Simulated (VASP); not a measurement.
Computed with PBE GGA with D3 dispersion (Becke-Johnson damping), VASP's PBE PAW potentials (set 64) (plane waves; VASP).

Input for VASP

### INCAR
```
ALGO=Normal
DIPOL=0.5 0.5 0.5
EDIFF=1E-5
EDIFFG=-0.03
ENCUT=350
GGA=PE
IBRION=2
IDIPOL=3
ISIF=2
ISMEAR=1
IVDW=12
LASPH=.TRUE.
LCHARG=.FALSE.
LDIPOL=.TRUE.
LMAXMIX=6
LREAL=Auto
LWAVE=.TRUE.
NELM=100
NELMIN=4
NSW=70
PREC=Normal
SIGMA=0.1
SYMPREC=1E-4
SYSTEM=Au slab of MoSe2/Au
```

POSCAR:
```
Au slab of MoSe2/Au
1
    5.6984470000     0.0000000000     0.0000000000
   -2.8492240000     4.9350000000     0.0000000000
    0.0000000000     0.0000000000    22.0667670000
Au
16
Direct
  0.0000000000   0.0000000000   0.3398780000
  0.3333330000   0.1666670000   0.4466260000
  0.1666670000   0.3333330000   0.5533740000
  0.0000000000   0.0000000000   0.6601220000
  0.0000000000   0.5000000000   0.3398780000
  0.3333330000   0.6666670000   0.4466260000
  0.1666670000   0.8333330000   0.5533740000
  0.0000000000   0.5000000000   0.6601220000
  0.5000000000   0.0000000000   0.3398780000
  0.8333330000   0.1666670000   0.4466260000
  0.6666670000   0.3333330000   0.5533740000
  0.5000000000   0.0000000000   0.6601220000
  0.5000000000   0.5000000000   0.3398780000
  0.8333330000   0.6666670000   0.4466260000
  0.6666670000   0.8333330000   0.5533740000
  0.5000000000   0.5000000000   0.6601220000
```

File KPOINTS:
```
Automatic mesh
0
Gamma
5 5 1
0 0 0
```

POTCAR, in this order: Au (PBE.64 set). Program: vasp_std.

The resulting files:

File OSZICAR:
```
       N       E                     dE             d eps       ncg     rms          rms(c)
DAV:   1     0.100925485244E+04    0.10093E+04   -0.66598E+04  1066   0.107E+03
DAV:   2     0.487236749799E+01   -0.10044E+04   -0.93588E+03  1204   0.261E+02
DAV:   3    -0.512480734293E+02   -0.56120E+02   -0.53610E+02  1196   0.564E+01
DAV:   4    -0.527154760672E+02   -0.14674E+01   -0.14587E+01  1243   0.912E+00
DAV:   5    -0.527614091758E+02   -0.45933E-01   -0.45899E-01  1252   0.157E+00    0.352E+01
DAV:   6    -0.487054389401E+02    0.40560E+01   -0.12022E+01  1082   0.141E+01    0.246E+01
DAV:   7    -0.489770352275E+02   -0.27160E+00   -0.35546E+00  1077   0.144E+01    0.814E+00
DAV:   8    -0.483901407084E+02    0.58689E+00   -0.19483E+00  1100   0.139E+01    0.391E+00
DAV:   9    -0.483389255816E+02    0.51215E-01   -0.22971E-01  1093   0.287E+00    0.693E-01
DAV:  10    -0.483373679601E+02    0.15576E-02   -0.21575E-02  1210   0.505E-01    0.379E-01
DAV:  11    -0.483373043786E+02    0.63582E-04   -0.10440E-03  1158   0.962E-02    0.227E-01
DAV:  12    -0.483376320945E+02   -0.32772E-03   -0.19958E-03  1072   0.248E-01    0.626E-02
DAV:  13    -0.483377159706E+02   -0.83876E-04   -0.10998E-04  1113   0.474E-02    0.271E-02
DAV:  14    -0.483380656466E+02   -0.34968E-03   -0.61388E-05   822   0.171E-02    0.970E-03
DAV:  15    -0.483381942329E+02   -0.12859E-03   -0.11943E-05   704   0.125E-02    0.622E-03
DAV:  16    -0.483383112028E+02   -0.11697E-03   -0.15638E-05   727   0.929E-03    0.760E-03
DAV:  17    -0.483384069933E+02   -0.95790E-04   -0.32474E-05   751   0.111E-02    0.185E-03
DAV:  18    -0.483384128223E+02   -0.58291E-05   -0.15263E-06   664   0.296E-03
   1 F= -.56638969E+02 E0= -.56626455E+02  d E =-.566390E+02
       N       E                     dE             d eps       ncg     rms          rms(c)
DAV:   1    -0.484350825827E+02   -0.96676E-01   -0.46885E+01  1050   0.176E+01    0.905E-01
DAV:   2    -0.484821026906E+02   -0.47020E-01   -0.50335E-01  1086   0.277E+00    0.823E-01
DAV:   3    -0.484771911813E+02    0.49115E-02   -0.25849E-02  1085   0.837E-01    0.455E-01
DAV:   4    -0.484752720985E+02    0.19191E-02   -0.11474E-02  1104   0.319E-01    0.242E-01
DAV:   5    -0.484754677555E+02   -0.19566E-03   -0.22354E-03  1094   0.138E-01    0.891E-02
DAV:   6    -0.484751442005E+02    0.32356E-03   -0.12453E-03  1056   0.119E-01    0.347E-02
DAV:   7    -0.484751314004E+02    0.12800E-04   -0.12005E-04  1113   0.495E-02    0.116E-02
DAV:   8    -0.484751358368E+02   -0.44364E-05   -0.11673E-05   632   0.133E-02
   2 F= -.56747398E+02 E0= -.56738125E+02  d E =-.108429E+00
       N       E                     dE             d eps       ncg     rms          rms(c)
DAV:   1    -0.484954278405E+02   -0.20296E-01   -0.49552E+01  1052   0.181E+01    0.782E-01
DAV:   2    -0.485446987523E+02   -0.49271E-01   -0.52205E-01  1112   0.275E+00    0.742E-01
DAV:   3    -0.485409344289E+02    0.37643E-02   -0.21075E-02  1079   0.651E-01    0.434E-01
DAV:   4    -0.485387920773E+02    0.21424E-02   -0.94896E-03  1103   0.295E-01    0.257E-01
DAV:   5    -0.485389524706E+02   -0.16039E-03   -0.29731E-03  1080   0.158E-01    0.873E-02
DAV:   6    -0.485386657709E+02    0.28670E-03   -0.10488E-03  1054   0.960E-02    0.294E-02
DAV:   7    -0.485386581858E+02    0.75851E-05   -0.88391E-05  1097   0.371E-02
   3 F= -.56781472E+02 E0= -.56775193E+02  d E =-.142503E+00
       N       E                     dE             d eps       ncg     rms          rms(c)
DAV:   1    -0.486278165740E+02   -0.89151E-01   -0.62270E+01  1050   0.201E+01    0.102E+00
DAV:   2    -0.486866826098E+02   -0.58866E-01   -0.59549E-01  1104   0.284E+00    0.601E-01
DAV:   3    -0.486824394601E+02    0.42431E-02   -0.24515E-02  1118   0.634E-01    0.516E-01
DAV:   4    -0.486809333261E+02    0.15061E-02   -0.10380E-02  1096   0.402E-01    0.112E-01
DAV:   5    -0.486806847479E+02    0.24858E-03   -0.74070E-04  1110   0.948E-02    0.489E-02
DAV:   6    -0.486806234134E+02    0.61335E-04   -0.14275E-04  1120   0.516E-02    0.308E-02
DAV:   7    -0.486806119108E+02    0.11503E-04   -0.64512E-05  1046   0.261E-02    0.508E-03
DAV:   8    -0.486806174561E+02   -0.55453E-05   -0.54621E-06   598   0.828E-03
   4 F= -.56870712E+02 E0= -.56868103E+02  d E =-.892394E-01
       N       E                     dE             d eps       ncg     rms          rms(c)
DAV:   1    -0.487066965936E+02   -0.26085E-01   -0.19865E+02  1050   0.360E+01    0.160E+00
DAV:   2    -0.488895711905E+02   -0.18287E+00   -0.18322E+00  1102   0.497E+00    0.107E+00
DAV:   3    -0.488775089146E+02    0.12062E-01   -0.66515E-02  1133   0.959E-01    0.890E-01
DAV:   4    -0.488718783631E+02    0.56306E-02   -0.23031E-02  1102   0.755E-01    0.232E-01
DAV:   5    -0.488715850699E+02    0.29329E-03   -0.23419E-03  1129   0.272E-01    0.834E-02
DAV:   6    -0.488715290203E+02    0.56050E-04   -0.32153E-04  1159   0.849E-02    0.637E-02
DAV:   7    -0.488714440601E+02    0.84960E-04   -0.23584E-04  1061   0.563E-02    0.186E-02
DAV:   8    -0.488714455543E+02   -0.14941E-05   -0.50989E-05   988   0.275E-02
   5 F= -.56969463E+02 E0= -.56963772E+02  d E =-.187991E+00
       N       E                     dE             d eps       ncg     rms          rms(c)
DAV:   1    -0.484896510131E+02    0.38179E+00   -0.81108E+02  1050   0.737E+01    0.271E+00
DAV:   2    -0.491813669897E+02   -0.69172E+00   -0.70455E+00  1110   0.982E+00    0.211E+00
DAV:   3    -0.491395609262E+02    0.41806E-01   -0.21676E-01  1120   0.172E+00    0.171E+00
DAV:   4    -0.491104161636E+02    0.29145E-01   -0.10632E-01  1126   0.115E+00    0.490E-01
DAV:   5    -0.491102516829E+02    0.16448E-03   -0.10620E-02  1127   0.449E-01    0.196E-01
DAV:   6    -0.491101452177E+02    0.10647E-03   -0.86366E-04  1182   0.114E-01    0.134E-01
DAV:   7    -0.491097331958E+02    0.41202E-03   -0.20240E-03  1072   0.123E-01    0.260E-02
DAV:   8    -0.491097513436E+02   -0.18148E-04   -0.46376E-05   991   0.429E-02    0.844E-03
DAV:   9    -0.491097783891E+02   -0.27046E-04   -0.63194E-06   678   0.925E-03    0.428E-03
DAV:  10    -0.491097947508E+02   -0.16362E-04   -0.19872E-06   669   0.362E-03    0.199E-03
DAV:  11    -0.491098097861E+02   -0.15035E-04   -0.26051E-06   669   0.380E-03    0.140E-03
DAV:  12    -0.491098177240E+02   -0.79379E-05   -0.15728E-06   677   0.219E-03
   6 F= -.57030610E+02 E0= -.57029301E+02  d E =-.249138E+00
       N       E                     dE             d eps       ncg     rms          rms(c)
DAV:   1    -0.490547877160E+02    0.55022E-01   -0.27741E+01  1050   0.134E+01    0.555E-01
DAV:   2    -0.490815674929E+02   -0.26780E-01   -0.26948E-01  1101   0.190E+00    0.341E-01
DAV:   3    -0.490797905835E+02    0.17769E-02   -0.92495E-03  1127   0.347E-01    0.272E-01
DAV:   4    -0.490791771913E+02    0.61339E-03   -0.33981E-03  1118   0.235E-01    0.701E-02
DAV:   5    -0.490791642346E+02    0.12957E-04   -0.22244E-04  1128   0.770E-02    0.303E-02
DAV:   6    -0.490791629033E+02    0.13313E-05   -0.29486E-05   798   0.198E-02
   7 F= -.57032432E+02 E0= -.57031513E+02  d E =-.250960E+00
       N       E                     dE             d eps       ncg     rms          rms(c)
DAV:   1    -0.490876611568E+02   -0.84969E-02   -0.30108E+00  1050   0.441E+00    0.176E-01
DAV:   2    -0.490904945016E+02   -0.28333E-02   -0.28722E-02  1096   0.622E-01    0.116E-01
DAV:   3    -0.490903045791E+02    0.18992E-03   -0.96481E-04  1121   0.112E-01    0.925E-02
DAV:   4    -0.490902345855E+02    0.69994E-04   -0.40950E-04  1104   0.791E-02    0.238E-02
DAV:   5    -0.490902323849E+02    0.22006E-05   -0.24073E-05   712   0.275E-02
   8 F= -.57032772E+02 E0= -.57031864E+02  d E =-.251300E+00
```

OUTCAR:
```
------------------------ aborting loop because EDIFF is reached ----------------------------------------
 Edisp (eV)   -7.94254
  FORCE on cell =-STRESS in cart. coord.  units (eV):
  Direction    XX          YY          ZZ          XY          YZ          ZX
  --------------------------------------------------------------------------------------
  Total     -11.87218   -11.87218    -1.67651     0.00000     0.00000     0.00000
  in kB     -30.65199   -30.65199    -4.32846     0.00000     0.00000     0.00000
  external pressure =      -21.88 kB  Pullay stress =        0.00 kB
  volume of cell :      620.56
      direct lattice vectors                 reciprocal lattice vectors
     5.698447000  0.000000000  0.000000000     0.175486409  0.101317140  0.000000000
    -2.849224000  4.935000000  0.000000000     0.000000000  0.202634245  0.000000000
     0.000000000  0.000000000 22.066767000     0.000000000  0.000000000  0.045317014
 POSITION                                       TOTAL-FORCE (eV/Angst)
 -----------------------------------------------------------------------------------
     -2.84922      4.93500      7.26038        -0.000000      0.000000      0.014258
      1.42461      0.82250      9.80176        -0.000000      0.000000     -0.028808
      0.00000      1.64500     12.26501         0.000000     -0.000000      0.028808
     -2.84922      4.93500     14.80639         0.000000      0.000000     -0.014258
     -1.42461      2.46750      7.26038        -0.000000      0.000000      0.014258
     -0.00000      3.29000      9.80176        -0.000000      0.000000     -0.028808
     -1.42461      4.11250     12.26501         0.000000     -0.000000      0.028808
     -1.42461      2.46750     14.80639         0.000000      0.000000     -0.014258
     -0.00000      4.93500      7.26038         0.000000     -0.000000      0.014258
      4.27383      0.82250      9.80176        -0.000000      0.000000     -0.028808
      2.84923      1.64500     12.26501         0.000000     -0.000000      0.028808
     -0.00000      4.93500     14.80639        -0.000000      0.000000     -0.014258
      1.42461      2.46750      7.26038        -0.000000      0.000000      0.014258
      2.84922      3.29000      9.80176        -0.000000      0.000000     -0.028808
      1.42461      4.11250     12.26501         0.000000     -0.000000      0.028808
      1.42461      2.46750     14.80639        -0.000000      0.000000     -0.014258
 -----------------------------------------------------------------------------------
    total drift:                                0.000000      0.000000     -0.000000
  FREE ENERGIE OF THE ION-ELECTRON SYSTEM (eV)
  ---------------------------------------------------
  free  energy   TOTEN  =       -57.0327719194 eV

  energy  without entropy=      -57.0300482457  energy(sigma->0) =      -57.03186403

 reached required accuracy - stopping structural energy minimisation
```
(Selected blocks of OUTCAR.)

CONTCAR:
```
Au slab of MoSe2/Au
   1.00000000000000
     5.6984469999999998    0.0000000000000000    0.0000000000000000
    -2.8492240000000000    4.9349999999999996    0.0000000000000000
     0.0000000000000000    0.0000000000000000   22.0667669999999987
  Au
    16
Direct
     0.0000000000000000    1.0000000000000000    0.3290187236816775
     0.3333330000000032    0.1666669999999968    0.4441864521150966
     0.1666669999999968    0.3333330000000032    0.5558135478849034
     0.0000000000000000    1.0000000000000000    0.6709812763183226
     0.0000000000000000    0.5000000000000000    0.3290187236816775
     0.3333330000000032    0.6666669999999968    0.4441864521150966
     0.1666669999999968    0.8333330000000032    0.5558135478849034
     0.0000000000000000    0.5000000000000000    0.6709812763183226
     0.5000000000000000    1.0000000000000000    0.3290187236816775
     0.8333330000000032    0.1666669999999968    0.4441864521150966
     0.6666669999999968    0.3333330000000032    0.5558135478849034
     0.5000000000000000    1.0000000000000000    0.6709812763183226
     0.5000000000000000    0.5000000000000000    0.3290187236816775
     0.8333330000000032    0.6666669999999968    0.4441864521150966
     0.6666669999999968    0.8333330000000032    0.5558135478849034
     0.5000000000000000    0.5000000000000000    0.6709812763183226
```

File OUTCAR:
```
 val. band max:        1.0510554374   @ k =   0.0000   0.0000   0.0000

 cond. band min:       1.1587557370   @ k =   0.0000   0.0000   0.0000


 Fermi energy:         1.1245067158

 k-point     1 :       0.0000    0.0000    0.0000
  band No.  band energies     occupation
      1      -8.1675      2.00000
      2      -7.0537      2.00000
      3      -6.1683      2.00000
      4      -6.1248      2.00000
      5      -5.7976      2.00000
      6      -5.7976      2.00000
      7      -5.7976      2.00000
      8      -5.7427      2.00000
      9      -5.7427      2.00000
     10      -5.7427      2.00000
     11      -5.2396      2.00000
     12      -5.2396      2.00000
     13      -5.2396      2.00000
     14      -5.0720      2.00000
     15      -5.0720      2.00000
     16      -5.0720      2.00000
     17      -4.9638      2.00000
     18      -4.9638      2.00000
     19      -4.9638      2.00000
     20      -4.2521      2.00000
     21      -4.2521      2.00000
     22      -4.2521      2.00000
     23      -3.8860      2.00000
     24      -3.8323      2.00000
     25      -3.8323      2.00000
     26      -3.8323      2.00000
     27      -3.6204      2.00000
     28      -3.6204      2.00000
     29      -3.6204      2.00000
     30      -3.5439      2.00000
     31      -3.5439      2.00000
     32      -3.5222      2.00000
     33      -3.4421      2.00000
     34      -3.4421      2.00000
     35      -2.9730      2.00000
     36      -2.9730      2.00000
     37      -2.9730      2.00000
     38      -2.9129      2.00000
     39      -2.9129      2.00000
     40      -2.8821      2.00000
     41      -2.8821      2.00000
     42      -2.5804      2.00000
     43      -2.4589      2.00000
     44      -2.4589      2.00000
     45      -2.4589      2.00000
     46      -2.1558      2.00000
     47      -2.1558      2.00000
     48      -2.1558      2.00000
     49      -2.0921      2.00000
     50      -2.0921      2.00000
     51      -2.0921      2.00000
...
```

Unless said otherwise, spin-orbit coupling is left out, though it shifts the bands of the heavy elements here.

The cell is a thin slab with vacuum, built from Au (fcc). It is strained in-plane to match MoSe2, and the cell is held fixed while the atoms relax, so the layer spacings and the stress are not those of an unstrained gold slab. The slab is a metal: the separate valence and conduction band edges in the log come from the coarse 5 × 5 × 1 k-mesh and don't mark a real gap.
